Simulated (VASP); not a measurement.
# CrSO in VASP: a series of runs

Runs on CrSO. Level: PBE. Tasks: single point.

Program: VASP 6.6.1. These are calculated values, not measurements. Logs are shortened: lines on timing, memory, paths and dates and some standing lists are left out, and cuts for length are marked.

## 1. The cell of the first run

The cell holds a slab with vacuum, 3 atoms: a = 2.832 Å, b = 2.832 Å, c = 24.660 Å, α = 90.00°, β = 90.00°, γ = 120.00°.

## 2. Single point, PBE

Input file INCAR:

```
PREC = Accurate
ENCUT = 520
EDIFF = 1E-7
ISMEAR = -1
SIGMA = 0.05
LREAL = F
LASPH = T
NELM = 80
ALGO = Normal
ISIF = 2
LWAVE = F
LCHARG = F
LDIPOL = T
IDIPOL = 3
DIPOL = 0.5 0.5 0.504
GGA = PE
NBANDS = 19
```

Input file KPOINTS:

```
Automatic mesh
0
Gamma
  12 12 1
```

Input file POSCAR:

```
CrSO
1.0
    2.8320444957      0.0000000000      0.0000000000
   -1.4160222478      2.4526224779      0.0000000000
    0.0000000000      0.0000000000     24.6599455655
S Cr O
1 1 1
Direct
    0.3333333333      0.6666666667      0.4477182503
    0.0000000000      0.0000000000      0.5108727607
    0.3333333333      0.6666666667      0.5540494527
```

Potentials or basis: VASP PAW PBE potentials, release 64 (S, Cr_pv, O).

Command:

```sh
cat potpaw_PBE.64/S/POTCAR potpaw_PBE.64/Cr_pv/POTCAR potpaw_PBE.64/O/POTCAR > POTCAR
mpirun -np 1 vasp_std > vasp.out
```

OUTCAR:

```text
PREC = Accurate
   ENCUT = 520
   EDIFF = 1E-7
   ISMEAR = -1
   LREAL = F
   LASPH = T
   NELM = 80
   ISIF = 2
   GGA = PE

 ion  position               nearest neighbor table
   1  0.333  0.667  0.448-   2 2.26   2 2.26   2 2.26
   2  0.000  0.000  0.511-   3 1.95   3 1.95   3 1.95   1 2.26   1 2.26   1 2.26
   3  0.333  0.667  0.554-   2 1.95   2 1.95   2 1.95

  LATTYP: Found a hexagonal cell.
 ALAT       =     2.8320444957
 C/A-ratio  =     8.7074710877

  Lattice vectors:

 A1 = (   2.8320444957,   0.0000000000,   0.0000000000)
 A2 = (  -1.4160222478,   2.4526224779,   0.0000000000)
 A3 = (   0.0000000000,   0.0000000000,  24.6599455655)

Analysis of symmetry for initial positions (statically):
=====================================================================
 Subroutine PRICEL returns:
 Original cell was already a primitive cell.

 Routine SETGRP: Setting up the symmetry group for a
 hexagonal supercell.

 Subroutine GETGRP returns: Found  6 space group operations
 (whereof  6 operations were pure point group operations)
 out of a pool of 24 trial point group operations.

The static configuration has the point symmetry C_3v.

Analysis of symmetry for dynamics (positions and initial velocities):
=====================================================================
 Subroutine PRICEL returns:
 Original cell was already a primitive cell.

 Routine SETGRP: Setting up the symmetry group for a
 hexagonal supercell.

 Subroutine GETGRP returns: Found  6 space group operations
 (whereof  6 operations were pure point group operations)
 out of a pool of 24 trial point group operations.

The dynamic configuration has the point symmetry C_3v.

 Subroutine INISYM returns: Found  6 space group operations
 (whereof  6 operations are pure point group operations),
 and found     1 'primitive' translations

----------------------------------------------------------------------------------------

                                     Primitive cell

  volume of cell :     171.2864

  direct lattice vectors                    reciprocal lattice vectors
     2.832044496  0.000000000  0.000000000     0.353101797  0.203863417  0.000000000
    -1.416022248  2.452622478  0.000000000     0.000000000  0.407726835  0.000000000
     0.000000000  0.000000000 24.659945565     0.000000000  0.000000000  0.040551590

  length of vectors
     2.832044496  2.832044496 24.659945565     0.407726835  0.407726835  0.040551590

  position of ions in fractional coordinates (direct lattice)
     0.333333333  0.666666667  0.447718250
     0.000000000  0.000000000  0.510872761
     0.333333333  0.666666667  0.554049453

  ion indices of the primitive-cell ions
   primitive index   ion index
                 1           1
                 2           2
                 3           3

----------------------------------------------------------------------------------------

 KPOINTS: Automatic mesh

Automatic generation of k-mesh.
 Grid dimensions read from file:
 generate k-points for:   12   12    1

 Generating k-lattice:

  Cartesian coordinates                     Fractional coordinates (reciprocal lattice)
     0.029425150  0.016988618  0.000000000     0.083333333  0.000000000  0.000000000
     0.000000000  0.033977236  0.000000000     0.000000000  0.083333333  0.000000000
     0.000000000  0.000000000  0.040551590     0.000000000  0.000000000  1.000000000

  Length of vectors
     0.033977236  0.033977236  0.040551590

  Shift w.r.t. Gamma in fractional coordinates (k-lattice)
     0.000000000  0.000000000  0.000000000

 Subroutine IBZKPT returns following result:
 ===========================================

 Found     19 irreducible k-points:

 Following reciprocal coordinates:
            Coordinates               Weight
  0.000000  0.000000  0.000000      1.000000
  0.083333  0.000000  0.000000      6.000000
  0.166667  0.000000  0.000000      6.000000
  0.250000  0.000000  0.000000      6.000000
  0.333333  0.000000  0.000000      6.000000
  0.416667  0.000000  0.000000      6.000000
[... 11 lines left out ...]
  0.333333  0.250000  0.000000     12.000000
  0.333333  0.333333  0.000000      2.000000
   k-points           NKPTS =     19   k-points in BZ     NKDIM =     19   number of bands    NBANDS=     19
   number of dos      NEDOS =    301   number of ions     NIONS =      3
   total plane-waves  NPLWV = 110592
   dimension x,y,z NGX =    24 NGY =   24 NGZ =  192
   dimension x,y,z NGXF=    48 NGYF=   48 NGZF=  384
   ions per type =               1   1   1
   NGX,Y,Z   is equivalent  to a cutoff of  14.09, 14.09, 12.94 a.u.
   NGXF,Y,Z  is equivalent  to a cutoff of  28.18, 28.18, 25.89 a.u.
 SYSTEM =  unknown system
   PREC   = accura    normal or accurate (medium, high low for compatibility)
   ISTART =      0    job   : 0-new  1-cont  2-samecut
   ICHARG =      2    charge: 1-file 2-atom 10-const
   ISPIN  =      1    spin polarized calculation?
   LNONCOLLINEAR =      F non collinear calculations
   LSORBIT =      F    spin-orbit coupling
   LASPH  =      T    aspherical Exc in radial PAW
   ENCUT  =  520.0 eV  38.22 Ry    6.18 a.u.   5.27  5.27 45.85*2*pi/ulx,y,z
   NELM   =     80;   NELMIN=  2; NELMDL= -5     # of ELM steps
   EDIFF  = 0.1E-06   stopping-criterion for ELM
   LREAL  =      F    real-space projection
   EDIFFG = 0.1E-05   stopping-criterion for IOM
   NSW    =      0    number of steps for IOM
   IBRION =     -1    ionic relax: 0-MD 1-quasi-New 2-CG
   NFREE  =      0    steps in history (QN), initial steepest desc. (CG)
   ISIF   =      2    stress and relaxation
   ISYM   =      2    0-nonsym 1-usesym 2-fastsym
   POTIM  = 0.5000    time-step for ionic-motion
   TEBEG  =    0.0;   TEEND  =   0.0 temperature during run
   PSTRESS=    0.0 pullay stress
   NELECT =      24.0000    total number of electrons
   NUPDOWN=      -1.0000    fix difference up-down
   EMIN   =  10.00;   EMAX   =-10.00  energy-range for DOS
   EFERMI =   0.00;   METHOD = LEGACY
   ISMEAR =    -1;   SIGMA  =   0.05  broadening in eV -4-tet -1-fermi 0-gaus
   EFERMI_NEDOS =   21; number of points for ismear=-14 and -15
   IALGO  =     38    algorithm
   IMIX   =      4    mixing-type and parameters
     AMIX     =   0.40;   BMIX     =  1.00
     AMIX_MAG =   1.60;   BMIX_MAG =  1.00
  volume/ion in A,a.u.               =      57.10       385.30
  Fermi-wavevector in a.u.,A,eV,Ry     =   0.850298  1.606829  9.837094  0.723006
  Thomas-Fermi vector in A             =   1.966253
   LORBIT       =      0    0 simple, 1 ext, 2 COOP (PROOUT), +10 PAW based schemes
   GGA     = PE    functional components
   LHFCALC =     F    Hartree Fock is set to
   AEXX    =    0.0000 exact exchange contribution
   IVDW    =     0    specifies the selected vdW correction
   LEPSILON=     F    determine dielectric tensor
   LRPA    =     F    only Hartree local field effects (RPA)
 non-spin polarized calculation
  energy-cutoff  :      520.00
  volume of cell :      171.29
 maximum number of plane-waves:      4652
 NGX is ok and might be reduce to    24
   NGX = 11   NGY = 11   NGZ = 91

 number of electron      23.9999997 magnetization

 dipolmoment           0.000000      0.000000      0.095572 electrons x Angstroem

 Free energy of the ion-electron system (eV)
  ---------------------------------------------------
  ext. energy  EPLUGINS =         0.00000000
  ---------------------------------------------------
  free energy    TOTEN  =       -21.85133550 eV

  energy without entropy =      -21.84939744  energy(sigma->0) =      -21.85036647

 E-fermi :  -2.9440     XC(G=0):  -2.8913

 val. band max:       -3.0202382125   @ k =   0.0000   0.0000   0.0000
 cond. band min:      -2.8376106974   @ k =   0.3333   0.3333   0.0000
 fundamental gap:      0.1826275151
 Fermi energy:        -2.9439783066

 k-point     1 :       0.0000    0.0000    0.0000
  band No.  band energies     occupation
      1     -47.1216      2.00000
      2     -46.9437      2.00000
      3     -46.9437      2.00000
      4     -22.2110      2.00000
      5     -18.9096      2.00000
      6      -9.8484      2.00000
[... 11 lines left out ...]
     18       2.0367      0.00000
     19       2.9494      0.00000

 k-point     2 :       0.0833    0.0000    0.0000
  band No.  band energies     occupation
      1     -47.1180      2.00000
      2     -46.9631      2.00000
      3     -46.9480      2.00000
      4     -22.1547      2.00000
      5     -18.7956      2.00000
      6      -9.7417      2.00000
[... 11 lines left out ...]
     18       2.2117      0.00000
     19       3.1315      0.00000

 k-point     3 :       0.1667    0.0000    0.0000
  band No.  band energies     occupation
      1     -47.1081      2.00000
      2     -47.0157      2.00000
      3     -46.9598      2.00000
      4     -22.0030      2.00000
      5     -18.4557      2.00000
      6      -9.4577      2.00000
[... 11 lines left out ...]
     18       2.7292      0.00000
     19       3.1918      0.00000

 k-point     4 :       0.2500    0.0000    0.0000
  band No.  band energies     occupation
      1     -47.0965      2.00000
      2     -47.0851      2.00000
      3     -46.9759      2.00000
      4     -21.8014      2.00000
      5     -17.9046      2.00000
      6      -9.1725      2.00000
[... 297 lines left out ...]
     18       4.0000      0.00000
     19       5.5173      0.00000

 k-point    18 :       0.3333    0.2500    0.0000
  band No.  band energies     occupation
      1     -47.1791      2.00000
      2     -47.0896      2.00000
      3     -47.0620      2.00000
      4     -21.3538      2.00000
      5     -15.8434      2.00000
      6      -9.9756      2.00000
[... 11 lines left out ...]
     18       3.7724      0.00000
     19       5.5745      0.00000

 k-point    19 :       0.3333    0.3333    0.0000
  band No.  band energies     occupation
      1     -47.1590      2.00000
      2     -47.1214      2.00000
      3     -47.0602      2.00000
      4     -21.3299      2.00000
      5     -15.6777      2.00000
      6      -9.6984      2.00000
[... 11 lines left out ...]
     18       4.3706      0.00000
     19       4.4949      0.00000

------------------------ aborting loop because EDIFF is reached ----------------------------------------

 vacuum level on the upper side and lower side of the slab       (xc-potential included)         1.147        -1.303

  FORCE on cell =-STRESS in cart. coord.  units (eV):
  Direction    XX          YY          ZZ          XY          YZ          ZX
  --------------------------------------------------------------------------------------
  -------------------------------------------------------------------------------------
  Total        0.0440385      0.0440385      0.0262835      0.0000000     -0.0000000     -0.0000000
  in kB        0.4119272      0.4119272      0.2458504      0.0000000     -0.0000000     -0.0000000
  external PRESSURE =       0.3565683 kB  Pullay stress =       0.0000000 kB

 VOLUME and BASIS-vectors are now :
 -----------------------------------------------------------------------------
  energy-cutoff  :      520.00
  volume of cell :      171.29
      direct lattice vectors                 reciprocal lattice vectors
     2.832044496  0.000000000  0.000000000     0.353101797  0.203863417  0.000000000
    -1.416022248  2.452622478  0.000000000     0.000000000  0.407726835  0.000000000
     0.000000000  0.000000000 24.659945565     0.000000000  0.000000000  0.040551590

 POSITION                                       TOTAL-FORCE (eV/Angst)
 -----------------------------------------------------------------------------------
     -0.00000      1.63508     11.04071        -0.000000      0.000000      0.007806
      0.00000      0.00000     12.59809        -0.000000     -0.000000     -0.076639
     -0.00000      1.63508     13.66283         0.000000     -0.000000      0.068833
 -----------------------------------------------------------------------------------
    total drift:                                0.000000     -0.000000      0.000853

  FREE ENERGIE OF THE ION-ELECTRON SYSTEM (eV)
  ---------------------------------------------------
  free  energy   TOTEN  =       -21.8513354979 eV

  energy  without entropy=      -21.8493974378  energy(sigma->0) =      -21.85036647

 vacuum level on the upper side and lower side of the slab         3.959         1.468
```

It took 2.3 min on 1 thread of Intel Xeon 8259CL, shared host; peak memory 0.35 GiB.

Results:

```yaml
Free_energy: -21.8513 eV
Largest_force: 0.077 eV/Å
Band_gap_on_the_k_mesh: 0.18 eV (least direct gap 1.24 eV)
```

Forces on the atoms (eV/Å):
```
S    0.000  0.000  0.008
Cr   0.000  0.000 -0.077
O    0.000  0.000  0.069
```

Caveat: the run has no spin polarisation. Spin polarisation is off, so any magnetic state and its effect on volume and gap are missing.

[end of part 1 of 2]

The gap in the log of VASP goes by the Fermi energy; the results here count the filled bands.